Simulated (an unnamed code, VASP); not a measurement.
## P (blue phosphorene 3 layers, AA'): VASP beside the unnamed code

One calculation is typed for both programs; each brings its own data sets. How far apart do they land? Of the first pair: The structure shown is the start of the unnamed-code relaxation below; VASP solves that cell, so the two are compared at the walk's first step.

Method: plane waves, with VASP 6.6.1 beside it; PBE with D3(BJ), in the unnamed code.

## 1. Starting point

The cell holds 6 atoms: 6 P. Its edges and angles: a = 3.280 Å, b = 3.280 Å, c = 51.220 Å, α = 90.0°, β = 90.0°, γ = 120.0°. Vacuum lies along c.

## 2. The unnamed code: relaxation, PBE with D3(BJ)

The unnamed code runs on its default PAW (the set named soft_2) files.

The two programs are compared at the cell with which this relaxation starts, whose forces are those of its first step.

Input file input.yaml:

```yaml
crystal:
  lattice:
    - [3.28, 0.0, 0.0]
    - [-1.64, 2.8405633244, 0.0]
    - [0.0, 0.0, 51.2200000002]
  atoms:
    - { symbol: P, position: [0.6666666667, 0.3333333333, 0.4012104647] }
    - { symbol: P, position: [0.3333333333, 0.6666666667, 0.4254197579] }
    - { symbol: P, position: [0.3333333333, 0.6666666667, 0.4878953534] }
    - { symbol: P, position: [0.6666666667, 0.3333333333, 0.5121046466] }
    - { symbol: P, position: [0.6666666667, 0.3333333333, 0.5745802421] }
    - { symbol: P, position: [0.3333333333, 0.6666666667, 0.5987895353] }
  periodic: [true, true, false]
kpoints:
  mp_grid: { grid: [12, 12, 1] }
hamiltonian:
  xc: pbe
  dispersion: d3bj
scf:
  occupations: { method: fermi_dirac, width: 0.05 }
  convergence: { dr2_threshold: 1.0e-09 }
relax:
  f_tol: 0.004
  max_steps: 90
  cell: {}
output:
  write_potential: true
  write_density: true
  volumetric_format: npy
```

The run is started by

```sh
$ dft run input.yaml --threads 2 --pin off --max-ram 3072MiB --backend cpu --events-out ev --progress --plain --runs-dir out
```

Numbers of over 12 decimals in the logs are rounded to 6 here.

The program printed:

```text
Warning: relax.cell: scf.convergence.dr2_threshold = 1e-9 eV is looser than the 1.48216071421e-10 eV advised for a relaxation that steers and ends on the stress (1e-10 eV for each atom of the cell: 6, times the square of relax.cell.stress_2d_tol = 0.05 N/m over 20.1 Å (the atoms' height at the walk's start and 5 Å past either face), 2.485e-2 GPa, over a crystal's default 0.05). What an SCF threshold leaves in a stress goes as its square root, and in the free energy as the threshold itself, and one threshold admits the most on a small cell: [figures from the program's tests cut] Set scf.convergence.dr2_threshold to 1.48216071421e-10 eV or tighter. [rest of the remark cut]
Engine: dft, x86_64-unknown-linux-gnu
Pseudopotentials: kind: paw
Pseudopotential: P, paw, valence charge 5, recommended cutoff 420 eV (normal), P.paw
Functional definition: PBE
  parameter kappa = 0.804
  parameter beta = 0.066725
  exchange = pbe_x(kappa = kappa, mu = beta*pi^2/3)
  correlation = pbe_c(beta = beta)
Crystal: 6 atoms, lattice volume = 477.219 Å³
Basis set: ecut = 420 eV, 9507 PW (Γ), exchange–correlation on 48×48×720 points (8 copies of the dense FFT grid, shifted against one another)
Bands: 21, of which v1, the nominal top of the filled ones, is band 15 counted from 1 (14 counted from 0)
Symmetry: 12 space group operations
Space group: P-3m1 (ITA 164), of the structure as read, at distance tolerance 7.8e-5 Å
k-points: 19 of 144
Non-local potential: P, projectors of the file, l = 0: 2, l = 1: 2, l = 2: 2
PAW form: soft (Blöchl's): semilocal exchange-correlation on the pseudo side does not see the compensation charge
PAW one-centre angular grid: P, 110 points (default); XC on 64 Gauss nodes
Initial density: superposition of atomic densities (neutral atoms: chi_scale 0, normalization atom), corrected by the library's trained network
Initial wavefunctions: pseudopotential atomic-orbital guess
Functional: x = pbe(κ = 0.804, μ = 0.219515), c = pbe(β = 0.066725)
SCF iter   1: F=—  HF=-4535.191225 eV  |F-HF|=—  |Δ(HF+E_count)|=         —  Δρ=1.40e-3  dr2=4.30e-2  ethr=1.77e-3  ⟨swp⟩=13.8  Hψ=3875  notcnv=0
preconditioner: auto → LDOS  [insulator: Δε(μ)=0.195 eV  Ē_g=8.734 eV  σ=0.050 eV  W_gap=0.73  n_scr=28 (ndim 8)  ℏωp=9.3 eV  f_vac=0.718  D(μ)=0.88/eV (n_scr^D=8)  ε∞_Penn≈2.1  β→1.0]
SCF iter   2: F=—  HF=-4535.192740 eV  |F-HF|=—  |Δ(HF+E_count)|=   1.51e-3  Δρ=1.03e-3  dr2=3.76e-2  ethr=1.43e-4  ⟨swp⟩=4.4  Hψ=1078  notcnv=0  defer=7
SCF iter   3: F=—  HF=-4535.188110 eV  |F-HF|=—  |Δ(HF+E_count)|=   4.63e-3  Δρ=3.94e-4  dr2=6.95e-3  ethr=1.25e-4  ⟨swp⟩=2.9  Hψ=727  notcnv=0  defer=7
SCF iter   4: F=—  HF=-4535.187399 eV  |F-HF|=—  |Δ(HF+E_count)|=   7.11e-4  Δρ=1.01e-4  dr2=6.35e-4  ethr=2.32e-5  ⟨swp⟩=2.7  Hψ=642  notcnv=0  defer=7
SCF iter   5: F=—  HF=-4535.187368 eV  |F-HF|=—  |Δ(HF+E_count)|=   3.08e-5  Δρ=3.08e-5  dr2=4.01e-5  ethr=2.12e-6  ⟨swp⟩=2.5  Hψ=618  notcnv=0  defer=7
SCF iter   6: F=—  HF=-4535.187361 eV  |F-HF|=—  |Δ(HF+E_count)|=   7.19e-6  Δρ=9.66e-6  dr2=2.49e-6  ethr=1.34e-7  ⟨swp⟩=2.5  Hψ=699  notcnv=0  defer=7
SCF iter   7: F=—  HF=-4535.187313 eV  |F-HF|=—  |Δ(HF+E_count)|=   4.81e-5  Δρ=4.74e-6  dr2=3.65e-7  ethr=8.30e-9  ⟨swp⟩=3.2  Hψ=878  notcnv=0  defer=7
SCF iter   8: F=—  HF=-4535.187313 eV  |F-HF|=—  |Δ(HF+E_count)|=   5.38e-8  Δρ=1.00e-6  dr2=1.49e-8  ethr=1.22e-9  ⟨swp⟩=2.9  Hψ=767  notcnv=0  defer=7
SCF iter   9: F=—  HF=-4535.187313 eV  |F-HF|=—  |Δ(HF+E_count)|=   6.90e-9  Δρ=5.52e-7  dr2=3.09e-9  ethr=4.95e-11  ⟨swp⟩=3.3  Hψ=940  notcnv=0  defer=7
SCF iter  10: F=-4535.187313 eV  HF=-4535.187313 eV  |F-HF|=2.46e-10  |Δ(HF+E_count)|=  2.25e-10  Δρ=1.50e-7  dr2=2.48e-10  ethr=3.33e-12  ⟨swp⟩=11.1  Hψ=3175  notcnv=0
SCF 1 converged in 10 iterations: F = -4535.187313 eV  dr2 = 2.48e-10
  greatest PAW one-centre occupation: 0.822 electrons in one spin orbital (limit 2), on the P atom at site 3 (counted from 0), in its partial waves of l = 0
relax step   1: F+E_penalty+E_count = -4535.18731276 eV  Δ(F+E_penalty+E_count) = +0.000e0 eV  max|allowed force component| = 4.094e-1 eV/Å  Δτ_max = 0.0000 Å  P = -1.911 N/m  Ω = 477.219 Å³  fix = [c, alpha, beta]  reactions: c -0.000 N/m  (10 SCF iters, accepted)
[...]
relax step   7: F+E_penalty+E_count = -4535.45888244 eV  Δ(F+E_penalty+E_count) = -6.196e-4 eV  max|allowed force component| = 6.239e-3 eV/Å  Δτ_max = 0.0043 Å  P = +0.030 N/m  Ω = 468.097 Å³  energy of the carried Pulay correction = +3.034e-4 eV  fix = [c, alpha, beta]  reactions: c +0.000 N/m  (7 SCF iters, accepted)
[...]
relax step   8: F+E_penalty+E_count = -4535.45888566 eV  Δ(F+E_penalty+E_count) = -3.225e-6 eV  max|allowed force component| = 2.460e-4 eV/Å  Δτ_max = 0.0023 Å  P = +0.001 N/m  Ω = 468.205 Å³  energy of the carried Pulay correction = +2.998e-4 eV  fix = [c, alpha, beta]  reactions: c +0.000 N/m  (6 SCF iters, accepted)
[...]
relax step   9: F+E_penalty+E_count = -4535.45864493 eV  Δ(F+E_penalty+E_count) = +2.407e-4 eV  max|allowed force component| = 2.721e-4 eV/Å  Δτ_max = 0.0000 Å  P = -0.008 N/m  Ω = 468.205 Å³  fix = [c, alpha, beta]  reactions: c -0.000 N/m  stress off target by 7.52e-3 N/m on what of the cell is left free  SCF on the basis re-selected at this cell (its energy is not comparable with the rows above)  (5 SCF iters)
basis re-selected at this cell: Δ(F+E_penalty+E_count) = +2.407e-4 eV, ΔP = -0.009 N/m vs the last step (what re-selecting the basis moved, of the pressure what is left beyond the Pulay correction that the steps carried, after the strain that the cell walked since its last selection, with what the two solves' SCF thresholds leave and, on support functions, any second-order correction that the steps lacked; it is no m [...]
SCF converged after 5 iterations
Free energy (F): -4535.458645 eV
Harris-Foulkes:  -4535.458645 eV  (|F-HF|=3.64e-11)
Internal energy: -4535.458644 eV  (E = F + TS)
E sigma→0 (E₀):  -4535.458645 eV
Entropy (-TS):   -0.000001 eV (-0.000 meV/atom)
Fermi energy:    -5.046350 eV
--- Per-component energies (eV) ---
  E_band       = -342.393685
  E_kinetic    = 418.333677
  E_local      = -70661.928603  (includes V_loc(G=0)·N_el)
  E_nonlocal   = 204.210794
  E_hartree    = 35051.742373
  E_xc         = -366.509229
  E_vxc        = -361.217296  (∫ρ·V_xc dr)
  E_paw        = -3416.090622  (= ΣΔE_a)
  E_vpaw       = -45.276417  (= ΣTr[D̂ρ^β])
  E_aug_tail   = 0.000020  (compensation charges beyond the density's cutoff)
  E_ewald      = 34236.346467
  E_disp       = -1.563521  (pairwise vdW)
  E_smearing   = -0.000001  (= −TS)
  E_closure    = -0.000000  (closes the sum)
  Σ components = -4535.458645   (vs F -4535.458645, Δ=0.00e0)
--- Forces (eV/Å), atoms counted from 1 ---
  atom   1  P     -0.00000000     0.00000000    -0.00027211
  atom   2  P      0.00000000    -0.00000000    -0.00019728
  atom   3  P      0.00000000    -0.00000000     0.00006452
  atom   4  P     -0.00000000     0.00000000    -0.00006452
  atom   5  P      0.00000000     0.00000000     0.00019728
  atom   6  P     -0.00000000    -0.00000000     0.00027211
  max |Σ_I F_I| component: 7.40e-17 eV/Å
--- 2D stress c σ (N/m, compression-positive) ---
       -0.007519      -0.000000      -0.000000
       -0.000000      -0.007519      -0.000000
       -0.000000      -0.000000      -0.000000
  P = ½ c Tr σ = -0.0075 N/m
--- Band table (eV; the first three rows and the last of 19) ---
  k-point 0: bands = [... 11 lower, -6.1938, -6.1901, -6.1901, -5.9552, -2.1944, -2.1944, -2.1781, -2.1663, ... 2 higher]
  k-point 1: bands = [... 11 lower, -6.4675, -6.4525, -6.4485, -5.8992, -2.5108, -2.4716, -2.4436, -1.8703, ... 2 higher]
  k-point 2: bands = [... 11 lower, -7.0041, -7.0031, -6.4136, -5.7762, -3.2292, -3.1657, -3.1073, -1.2347, ... 2 higher]
  k-point 18: bands = [... 11 lower, -7.9242, -7.9242, -7.6995, -7.6995, -4.3042, -4.0852, -3.8724, -1.1520, ... 2 higher]
  the weakly bound empty levels are not read free of the cell's end (no_gap_told)
--- Relaxed structure (8 steps of the walk, 8 accepted, 1 SCFs on fresh bases) ---
  F+E_penalty+E_count = -4535.45864493 eV   max|allowed force component| = 2.721e-4 eV/Å   (the final SCF, on the basis selected at the relaxed cell)
  cell:  # Å, volume = 468.2052 Å³
    - [3.248875, 0.0, 0]
    - [-1.624437, 2.813608, 0]
    - [0, 0, 51.2200000002]
  atoms:
    - { symbol: P, position: [0.666667, 0.333333, 0.387150] }
    - { symbol: P, position: [0.333333, 0.666667, 0.411489] }
    - { symbol: P, position: [0.333333, 0.666667, 0.487832] }
    - { symbol: P, position: [0.666667, 0.333333, 0.512168] }
    - { symbol: P, position: [0.666667, 0.333333, 0.588511] }
    - { symbol: P, position: [0.333333, 0.666667, 0.612850] }
```

Run time: 2.3 min. Hardware: 2 threads of AMD EPYC (Zen 3), shared host; peak memory 0.73 GiB.

The column dr2 measures how far the density is from self-consistency, as an energy; F and HF (Harris–Foulkes) agree once it is small.

## 3. VASP: single point, PBE with D3(BJ), start cell, pair 1

The same cell, functional, mesh and smearing now go to VASP, with its own data sets.

Lines of VASP's logs that name or quote its potential files are left out.

Input file INCAR:

```
SYSTEM = P
PREC = Accurate
ENCUT = 400
EDIFF = 1E-06
NELM = 120
ISMEAR = -1
SIGMA = 0.05
LREAL = .FALSE.
ALGO = Normal
GGA = PE
IVDW = 12
NBANDS = 21
LORBIT = 11
LWAVE = .FALSE.
LCHARG = .FALSE.
ISIF = 2
LDIPOL = .TRUE.
IDIPOL = 3
DIPOL = 0.5 0.5 0.5
LVHAR = .TRUE.
LASPH = .TRUE.
GGA_COMPAT = .FALSE.
EFERMI = MIDGAP
NELMDL = -8
KPAR = 2
```

Input file POSCAR:

```
P
1.0
    3.2800000000      0.0000000000      0.0000000000
   -1.6400000000      2.8405630000      0.0000000000
    0.0000000000      0.0000000000     51.2200000000
P
6
Direct
    0.6666666080      0.3333332160      0.4012104647
    0.3333333920      0.6666667840      0.4254197579
    0.3333333920      0.6666667840      0.4878953534
    0.6666666080      0.3333332160      0.5121046466
    0.6666666080      0.3333332160      0.5745802421
    0.3333333920      0.6666667840      0.5987895353
```

Input file KPOINTS:

```
Automatic mesh
0
Gamma
12 12 1
0 0 0
```

PAW data sets: P (PBE family, release 64).

The run is started by

```sh
$ mpirun -np 2 vasp_std
```

The program printed:

```text
[banner, memory and clock lines left out]
running    2 mpi-ranks, on    1 nodes
 distrk:  each k-point on    1 cores,    2 groups
 distr:  one band on    1 cores,    1 groups

 POSCAR found type information on POSCAR P
 POSCAR found :  1 types and       6 ions
 LDA part: xc-table for (Slater+PW92), standard interpolation
|                                                                             |
|           W    W    AA    RRRRR   N    N  II  N    N   GGGG   !!!           |
|           W    W   A  A   R    R  NN   N  II  NN   N  G    G  !!!           |
|           W    W  A    A  R    R  N N  N  II  N N  N  G       !!!           |
|           W WW W  AAAAAA  RRRRR   N  N N  II  N  N N  G  GGG   !            |
|           WW  WW  A    A  R   R   N   NN  II  N   NN  G    G                |
|           W    W  A    A  R    R  N    N  II  N    N   GGGG   !!!           |
|                                                                             |
|     One of the lattice vectors is very long (>50 A), but AMIN is rather     |
|     large. This can spoil convergence since charge sloshing might occur     |
|     along the long lattice vector. If problems with convergence are         |
|     observed, try to decrease AMIN to a smaller value (e.g. 0.01).          |
|     Note: This warning only applies if the self-consistency cycle is        |
|     used.                                                                   |
|                                                                             |

 POSCAR, INCAR and KPOINTS ok, starting setup
 FFT: planning ... GRIDC
 FFT: planning ... GRID_SOFT
 FFT: planning ... GRID
 WAVECAR not read
 entering main loop
       N       E                     dE             d eps       ncg     rms          rms(c)
DAV:   1     0.206602056968E+03    0.20660E+03   -0.83075E+03   806   0.816E+02
DAV:   2    -0.553585514197E+01   -0.21214E+03   -0.20052E+03  1192   0.171E+02
DAV:   3    -0.311660897413E+02   -0.25630E+02   -0.25396E+02   962   0.706E+01
DAV:   4    -0.319782010430E+02   -0.81211E+00   -0.80744E+00  1205   0.154E+01
DAV:   5    -0.319946225366E+02   -0.16421E-01   -0.16391E-01  1219   0.202E+00
DAV:   6    -0.319950361542E+02   -0.41362E-03   -0.41347E-03  1266   0.300E-01
DAV:   7    -0.319950460324E+02   -0.98783E-05   -0.98765E-05  1206   0.396E-02
DAV:   8    -0.319950464685E+02   -0.43607E-06   -0.43590E-06  1127   0.702E-03    0.123E+01
DAV:   9    -0.317798670589E+02    0.21518E+00   -0.13521E-01   957   0.176E+00    0.727E+00
DAV:  10    -0.316920190494E+02    0.87848E-01   -0.25660E-01  1033   0.244E+00    0.392E-01
DAV:  11    -0.316936265254E+02   -0.16075E-02   -0.22536E-02   980   0.805E-01    0.196E-01
DAV:  12    -0.316938043014E+02   -0.17778E-03   -0.88879E-04  1285   0.160E-01    0.142E-01
DAV:  13    -0.316939343713E+02   -0.13007E-03   -0.35390E-04  1003   0.952E-02    0.868E-02
DAV:  14    -0.316940010152E+02   -0.66644E-04   -0.96227E-05  1013   0.581E-02    0.239E-02
[...]
DAV:  18    -0.316940717100E+02   -0.12560E-04   -0.91699E-07   736   0.492E-03    0.181E-03
DAV:  19    -0.316940992461E+02   -0.27536E-04   -0.27284E-06   807   0.547E-03    0.429E-03
DAV:  20    -0.316941088156E+02   -0.95695E-05   -0.40340E-07   731   0.240E-03    0.389E-03
DAV:  21    -0.316941171787E+02   -0.83631E-05   -0.34448E-07   696   0.213E-03    0.135E-03
DAV:  22    -0.316941202274E+02   -0.30487E-05   -0.86159E-08   643   0.118E-03    0.112E-03
DAV:  23    -0.316941226678E+02   -0.24404E-05   -0.32240E-08   603   0.618E-04    0.878E-04
DAV:  24    -0.316941255623E+02   -0.28945E-05   -0.72589E-08   641   0.590E-04    0.486E-04
DAV:  25    -0.316941260238E+02   -0.46152E-06   -0.87600E-09   579   0.295E-04
   1 F= -.33412590E+02 E0= -.33409147E+02  d E =-.688571E-02
```

Hardware: 2 MPI ranks of Intel Xeon Platinum 8488C (Sapphire Rapids), shared host.

(Continued in part 2 of 2.)

[Lines on the potential files, build, host, timing and source positions are cut from VASP's logs without a mark.]

[Logs are printed without paths, hosts, clocks, repeated set-up lines and the standing remarks that a program may print on its own settings, such as how far it seeks lower states.]

[Hosts, paths, dates, database ids (printed as entryN), source tags and the programs' standing remarks are cut or masked in the printed files.]

[VASP runs that did not converge can be left out without a line of their own.]
